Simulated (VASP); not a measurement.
# KCdF3 (P4mm) in VASP: single point with r2SCAN

Aim: the single point of KCdF3 with r2SCAN.

Program: VASP 6.6.1. These are calculated values, not measurements. Logs are shortened: lines on timing, memory, paths and dates and some standing lists are left out, and cuts for length are marked.

## Step 1: Starting point

The structure is tetragonal, space group P4mm (No. 99). Conventional cell: a = 4.386 Å, b = 4.386 Å, c = 4.386 Å, α = 90.00°, β = 90.00°, γ = 90.00°. K (site symmetry 4mm) has 12 F at 3.04 to 3.17 Å as nearest neighbours. Cd (site symmetry 4mm) is surrounded by 6 F at 2.19 to 2.20 Å. F (site symmetry 4mm) is surrounded by 2 Cd at 2.19 to 2.20 Å. Around F (site symmetry 2mm) lie 2 Cd at 2.19 Å.

The cell was built by a generator and needn't be a form met in nature.

## Step 2: Single point, r2SCAN

Contents of POSCAR:

```
KCdF3
1.0
    4.3859840066      0.0000000000      0.0000000000
    0.0000000000      4.3859840066      0.0000000000
    0.0000000000      0.0000000000      4.3857945661
K Cd F
1 1 3
Direct
    0.0000000000      0.0000000000      0.0062020325
    0.5000000000      0.5000000000      0.4926996807
    0.5000000000      0.5000000000      0.9915580557
    0.0000000000      0.5000000000      0.4847701156
    0.5000000000      0.0000000000      0.4847701156
```

Contents of INCAR.step1:

```
SYSTEM = KCdF3
PREC = Accurate ; ENCUT = 520
ISMEAR = 0 ; SIGMA = 0.02
LREAL = .False. ; LASPH = .True.
NELM = 80 ; NBANDS = 29
GGA = PE ; ALGO = Normal
EDIFF = 1E-4 ; LWAVE = .True.
LCHARG = .False.
```

Contents of INCAR.step2:

```
SYSTEM = KCdF3
PREC = Accurate ; ENCUT = 520
EDIFF = 1E-6 ; ISMEAR = 0
SIGMA = 0.02 ; LREAL = .False.
LASPH = .True. ; NELM = 80
ALGO = Normal ; ISIF = 2
LWAVE = .False. ; LCHARG = .False.
METAGGA = R2SCAN ; LMIXTAU = .True.
NBANDS = 29 ; ISTART = 1
```

Contents of KPOINTS:

```
regular mesh
0
Gamma
  6 6 6
  0 0 0
```

Potentials or basis: VASP PAW PBE potentials, release 64 (K_sv, Cd, F).

Started as:

```sh
$ cat potpaw_PBE.64/K_sv/POTCAR potpaw_PBE.64/Cd/POTCAR potpaw_PBE.64/F/POTCAR > POTCAR
$ cp INCAR.step1 INCAR
$ mpirun -np 1 vasp_std > vasp.out
$ cp INCAR.step2 INCAR
$ mpirun -np 1 vasp_std > vasp.out
```

OUTCAR:

```text
SYSTEM = KCdF3
   PREC = Accurate
   ENCUT = 520
   EDIFF = 1E-6
   ISMEAR = 0
   LREAL = .False.
   LASPH = .True.
   NELM = 80
   ISIF = 2
   METAGGA = R2SCAN
   ISTART = 1

 ion  position               nearest neighbor table
   1  0.000  0.000  0.006-   2 3.76   2 3.76   2 3.76   2 3.76
   2  0.500  0.500  0.493-   3 2.19   4 2.19   5 2.19   5 2.19   4 2.19   3 2.20   1 3.76   1 3.76
                             1 3.76   1 3.76
   3  0.500  0.500  0.992-   2 2.19   2 2.20
   4  0.000  0.500  0.485-   2 2.19   2 2.19
   5  0.500  0.000  0.485-   2 2.19   2 2.19

  LATTYP: Found a simple tetragonal cell.
 ALAT       =     4.3859840066
 C/A-ratio  =     0.9999568078

  Lattice vectors:

 A1 = (   4.3859840066,   0.0000000000,   0.0000000000)
 A2 = (   0.0000000000,   4.3859840066,   0.0000000000)
 A3 = (   0.0000000000,   0.0000000000,   4.3857945661)

Analysis of symmetry for initial positions (statically):
=====================================================================
 Subroutine PRICEL returns:
 Original cell was already a primitive cell.

 Routine SETGRP: Setting up the symmetry group for a
 simple tetragonal supercell.

 Subroutine GETGRP returns: Found  8 space group operations
 (whereof  8 operations were pure point group operations)
 out of a pool of 16 trial point group operations.

The static configuration has the point symmetry C_4v.

Analysis of symmetry for dynamics (positions and initial velocities):
=====================================================================
 Subroutine PRICEL returns:
 Original cell was already a primitive cell.

 Routine SETGRP: Setting up the symmetry group for a
 simple tetragonal supercell.

 Subroutine GETGRP returns: Found  8 space group operations
 (whereof  8 operations were pure point group operations)
 out of a pool of 16 trial point group operations.

The dynamic configuration has the point symmetry C_4v.

 Subroutine INISYM returns: Found  8 space group operations
 (whereof  8 operations are pure point group operations),
 and found     1 'primitive' translations

----------------------------------------------------------------------------------------

                                     Primitive cell

  volume of cell :      84.3689

  direct lattice vectors                    reciprocal lattice vectors
     4.385984007  0.000000000  0.000000000     0.227999007  0.000000000  0.000000000
     0.000000000  4.385984007  0.000000000     0.000000000  0.227999007  0.000000000
     0.000000000  0.000000000  4.385794566     0.000000000  0.000000000  0.228008856

  length of vectors
     4.385984007  4.385984007  4.385794566     0.227999007  0.227999007  0.228008856

  position of ions in fractional coordinates (direct lattice)
     0.000000000  0.000000000  0.006202032
     0.500000000  0.500000000  0.492699681
     0.500000000  0.500000000  0.991558056
     0.000000000  0.500000000  0.484770116
     0.500000000  0.000000000  0.484770116

  ion indices of the primitive-cell ions
   primitive index   ion index
                 1           1
                 2           2
                 3           3
                 4           4
                 5           5

----------------------------------------------------------------------------------------

 KPOINTS: regular mesh

Automatic generation of k-mesh.
 Grid dimensions read from file:
 generate k-points for:    6    6    6

 Generating k-lattice:

  Cartesian coordinates                     Fractional coordinates (reciprocal lattice)
     0.037999835  0.000000000  0.000000000     0.166666667  0.000000000  0.000000000
     0.000000000  0.037999835  0.000000000     0.000000000  0.166666667  0.000000000
     0.000000000  0.000000000  0.038001476     0.000000000  0.000000000  0.166666667

  Length of vectors
     0.037999835  0.037999835  0.038001476

  Shift w.r.t. Gamma in fractional coordinates (k-lattice)
     0.000000000  0.000000000  0.000000000

 Subroutine IBZKPT returns following result:
 ===========================================

 Found     40 irreducible k-points:

 Following reciprocal coordinates:
            Coordinates               Weight
  0.000000  0.000000  0.000000      1.000000
  0.166667  0.000000  0.000000      4.000000
  0.333333  0.000000  0.000000      4.000000
  0.500000  0.000000  0.000000      2.000000
  0.166667  0.166667  0.000000      4.000000
  0.333333  0.166667  0.000000      8.000000
[... 16 lines left out ...]
  0.333333  0.000000  0.333333      8.000000
  0.500000  0.000000  0.333333      4.000000
 [... further k-points ...]
   k-points           NKPTS =     40   k-points in BZ     NKDIM =     40   number of bands    NBANDS=     29
   number of dos      NEDOS =    301   number of ions     NIONS =      5
   total plane-waves  NPLWV =  46656
   dimension x,y,z NGX =    36 NGY =   36 NGZ =   36
   dimension x,y,z NGXF=    72 NGYF=   72 NGZF=   72
   ions per type =               1   1   3
   NGX,Y,Z   is equivalent  to a cutoff of  13.65, 13.65, 13.65 a.u.
   NGXF,Y,Z  is equivalent  to a cutoff of  27.29, 27.29, 27.29 a.u.
 SYSTEM =  KCdF3
   PREC   = accura    normal or accurate (medium, high low for compatibility)
   ISTART =      1    job   : 0-new  1-cont  2-samecut
   ICHARG =      0    charge: 1-file 2-atom 10-const
   ISPIN  =      1    spin polarized calculation?
   LNONCOLLINEAR =      F non collinear calculations
   LSORBIT =      F    spin-orbit coupling
   LASPH  =      T    aspherical Exc in radial PAW
   ENCUT  =  520.0 eV  38.22 Ry    6.18 a.u.   8.16  8.16  8.15*2*pi/ulx,y,z
   NELM   =     80;   NELMIN=  2; NELMDL=  0     # of ELM steps
   EDIFF  = 0.1E-05   stopping-criterion for ELM
   LREAL  =      F    real-space projection
   EDIFFG = 0.1E-04   stopping-criterion for IOM
   NSW    =      0    number of steps for IOM
   IBRION =     -1    ionic relax: 0-MD 1-quasi-New 2-CG
   NFREE  =      0    steps in history (QN), initial steepest desc. (CG)
   ISIF   =      2    stress and relaxation
   ISYM   =      2    0-nonsym 1-usesym 2-fastsym
   POTIM  = 0.5000    time-step for ionic-motion
   TEBEG  =    0.0;   TEEND  =   0.0 temperature during run
   PSTRESS=    0.0 pullay stress
   NELECT =      42.0000    total number of electrons
   NUPDOWN=      -1.0000    fix difference up-down
   EMIN   =  10.00;   EMAX   =-10.00  energy-range for DOS
   EFERMI =   0.00;   METHOD = LEGACY
   ISMEAR =     0;   SIGMA  =   0.02  broadening in eV -4-tet -1-fermi 0-gaus
   EFERMI_NEDOS =   21; number of points for ismear=-14 and -15
   IALGO  =     38    algorithm
   IMIX   =      4    mixing-type and parameters
     AMIX     =   0.40;   BMIX     =  1.00
     AMIX_MAG =   1.60;   BMIX_MAG =  1.00
  volume/ion in A,a.u.               =      16.87       113.87
  Fermi-wavevector in a.u.,A,eV,Ry     =   1.297469  2.451862 22.904414  1.683427
  Thomas-Fermi vector in A             =   2.428860
   LORBIT       =      0    0 simple, 1 ext, 2 COOP (PROOUT), +10 PAW based schemes
   METAGGA = R2SCAN    functional components
   LHFCALC =     F    Hartree Fock is set to
   AEXX    =    0.0000 exact exchange contribution
   IVDW    =     0    specifies the selected vdW correction
   LEPSILON=     F    determine dielectric tensor
   LRPA    =     F    only Hartree local field effects (RPA)
 non-spin polarized calculation
 Gauss-broadening in eV      SIGMA  =   0.02
  energy-cutoff  :      520.00
  volume of cell :       84.37
 maximum number of plane-waves:      2301
 NGX is ok and might be reduce to    36
   NGX = 17   NGY = 17   NGZ = 17

 number of electron      41.9999965 magnetization

 Free energy of the ion-electron system (eV)
  ---------------------------------------------------
  ext. energy  EPLUGINS =         0.00000000
  ---------------------------------------------------
  free energy    TOTEN  =       -48.71892353 eV

  energy without entropy =      -48.71892353  energy(sigma->0) =      -48.71892353

 E-fermi :  -1.8551     XC(G=0):  -9.4878

 val. band max:       -1.9418965942   @ k =   0.5000   0.5000   0.5000
 cond. band min:       1.8501705490   @ k =   0.0000   0.0000   0.0000
 fundamental gap:      3.7920671432
 Fermi energy:        -1.8551215336

 k-point     1 :       0.0000    0.0000    0.0000
  band No.  band energies     occupation
      1     -30.7368      2.00000
      2     -24.1378      2.00000
      3     -23.8577      2.00000
      4     -23.8554      2.00000
      5     -13.4303      2.00000
      6     -13.4301      2.00000
[... 21 lines left out ...]
     28       9.1518      0.00000
     29      11.1916      0.00000

 k-point     2 :       0.1667    0.0000    0.0000
  band No.  band energies     occupation
      1     -30.7355      2.00000
      2     -24.1178      2.00000
      3     -23.8599      2.00000
      4     -23.8548      2.00000
      5     -13.4348      2.00000
      6     -13.4272      2.00000
[... 21 lines left out ...]
     28       9.1921      0.00000
     29      11.1666      0.00000

 k-point     3 :       0.3333    0.0000    0.0000
  band No.  band energies     occupation
      1     -30.7328      2.00000
      2     -24.0762      2.00000
      3     -23.8674      2.00000
      4     -23.8533      2.00000
      5     -13.4439      2.00000
      6     -13.4211      2.00000
[... 21 lines left out ...]
     28       9.2765      0.00000
     29      11.0380      0.00000

 k-point     4 :       0.5000    0.0000    0.0000
  band No.  band energies     occupation
      1     -30.7315      2.00000
      2     -24.0547      2.00000
      3     -23.8715      2.00000
      4     -23.8524      2.00000
      5     -13.4485      2.00000
      6     -13.4180      2.00000
[... 21 lines left out ...]
     28       9.8598      0.00000
     29      10.2426      0.00000

 k-point     5 :       0.1667    0.1667    0.0000
  band No.  band energies     occupation
      1     -30.7342      2.00000
      2     -24.0970      2.00000
      3     -23.8616      2.00000
      4     -23.8557      2.00000
      5     -13.4395      2.00000
      6     -13.4280      2.00000
[... 21 lines left out ...]
     28       9.1930      0.00000
     29      10.7496      0.00000
[... 510 lines left out ...]
     28       9.2697      0.00000
     29      11.0315      0.00000

 k-point    22 :       0.1667    0.0000    0.3333
  band No.  band energies     occupation
      1     -30.7317      2.00000
      2     -24.0550      2.00000
      3     -23.8648      2.00000
      4     -23.8573      2.00000
      5     -13.4496      2.00000
      6     -13.4293      2.00000
[... 21 lines left out ...]
     28       9.2556      0.00000
     29      10.6029      0.00000

 k-point    23 :       0.3333    0.0000    0.3333
  band No.  band energies     occupation
      1     -30.7295      2.00000
      2     -24.0077      2.00000
      3     -23.8684      2.00000
      4     -23.8611      2.00000
      5     -13.4592      2.00000
      6     -13.4471      2.00000
[... 21 lines left out ...]
     28       9.2516      0.00000
     29      10.2113      0.00000

 k-point    24 :       0.5000    0.0000    0.3333
  band No.  band energies     occupation
      1     -30.7284      2.00000
      2     -23.9817      2.00000
      3     -23.8734      2.00000
      4     -23.8620      2.00000
      5     -13.4632      2.00000
      6     -13.4568      2.00000
[... 21 lines left out ...]
     28       9.8479      0.00000
     29      10.2745      0.00000

 [... further k-points ...]
[... 5 lines left out ...]
  --------------------------------------------------------------------------------------
  -------------------------------------------------------------------------------------
  Total        0.3201063      0.3201063      0.3341688      0.0000000      0.0000000      0.0000000
  in kB        6.0788641      6.0788641      6.3459129      0.0000000      0.0000000      0.0000000
  external PRESSURE =       6.1678804 kB  Pullay stress =       0.0000000 kB

 VOLUME and BASIS-vectors are now :
 -----------------------------------------------------------------------------
  energy-cutoff  :      520.00
  volume of cell :       84.37
      direct lattice vectors                 reciprocal lattice vectors
     4.385984007  0.000000000  0.000000000     0.227999007  0.000000000  0.000000000
     0.000000000  4.385984007  0.000000000     0.000000000  0.227999007  0.000000000
     0.000000000  0.000000000  4.385794566     0.000000000  0.000000000  0.228008856

 POSITION                                       TOTAL-FORCE (eV/Angst)
 -----------------------------------------------------------------------------------
      0.00000      0.00000      0.02720        -0.000000     -0.000000      0.000260
      2.19299      2.19299      2.16088        -0.000000      0.000000      0.003578
      2.19299      2.19299      4.34877         0.000000      0.000000      0.001901
      0.00000      2.19299      2.12610        -0.000000     -0.000000     -0.002869
      2.19299      0.00000      2.12610        -0.000000     -0.000000     -0.002869
 -----------------------------------------------------------------------------------
    total drift:                                0.000000      0.000000     -0.006162

  FREE ENERGIE OF THE ION-ELECTRON SYSTEM (eV)
  ---------------------------------------------------
  free  energy   TOTEN  =       -48.7189235260 eV

  energy  without entropy=      -48.7189235260  energy(sigma->0) =      -48.71892353
```

Wall time 4.3 min (1 thread of Intel Xeon 6975P-C, shared host); peak memory 0.28 GiB.

Results:

- Free energy: -48.7189 eV
- Pressure: 0.6 GPa
- Largest force: 0.004 eV/Å
- Band gap on the k mesh: 3.79 eV, indirect (least direct gap 5.65 eV)

Forces on the atoms (eV/Å):
```
K    0.000  0.000  0.000
Cd   0.000  0.000  0.004
F    0.000  0.000  0.002
F    0.000  0.000 -0.003
F    0.000  0.000 -0.003
```

Levels at points of the mesh, in eV from the valence-band top:
```csv
k point,band 19,band 20,band 21,band 22,band 23,band 24
"(0.00, 0.00, 0.00)",-1.85,-1.85,-1.85,3.79,8.85,8.85
"(0.50, 0.00, 0.00)",-1.73,-1.73,-1.64,6.31,7.62,9.58
"(0.50, 0.50, 0.00)",-1.78,-1.54,-0.01,7.70,9.42,9.42
"(0.00, 0.00, 0.50)",-1.73,-1.73,-1.64,6.32,7.63,9.59
"(0.50, 0.00, 0.50)",-1.78,-1.54,0.00,7.69,9.39,9.44
"(0.50, 0.50, 0.50)",-1.53,0.00,0.00,8.48,8.48,8.48
```

Caveat: the PAW data sets were made with another functional, which shifts forces and pressure a little. r2SCAN opens gaps a little over a GGA but as a rule still falls short of measured ones.
